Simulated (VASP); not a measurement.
Cl at a quarter monolayer on a four-layer 2×2 slab of Pd (fcc) (111), all atoms relaxed within the threefold symmetry of the starting site, which keeps Cl from sliding sideways; a site listed here need not be a local minimum. All values below come from PBE GGA, VASP's PBE PAW potentials (set 64) (plane waves; VASP 6.6.1). Numerical set-up: PREC = Normal, EDIFF = 1E-5, 400 eV cut-off, 6×6×1 Γ-centred mesh, first-order Methfessel-Paxton smearing of 0.10 eV, potentials Pd Cl.

Adsorption energies count from the clean slab and half a Cl2 molecule; negative means bound. No zero-point terms.

```json
[
 {"starting site": "ontop", "adsorption energy (eV)": "-1.16", "Pd neighbours at the end": "1", "shortest bond to Pd (Å)": "2.25", "height above the top layer (Å)": "2.26", "change of the top face's work function (eV)": "+1.12"},
 {"starting site": "fcc", "adsorption energy (eV)": "[?]", "Pd neighbours at the end": "[?]", "shortest bond to Pd (Å)": "[?]", "height above the top layer (Å)": "[?]", "change of the top face's work function (eV)": "[?]"}
]
```

Some entries are withheld; supply them.

- fcc, adsorption energy (eV): -1.64
- fcc, Pd neighbours at the end: 3
- fcc, shortest bond to Pd (Å): 2.43
- fcc, height above the top layer (Å): 1.81
- fcc, change of the top face's work function (eV): +0.11

Runs of the series that failed, ran out of time, didn't relax or are held back are left out.
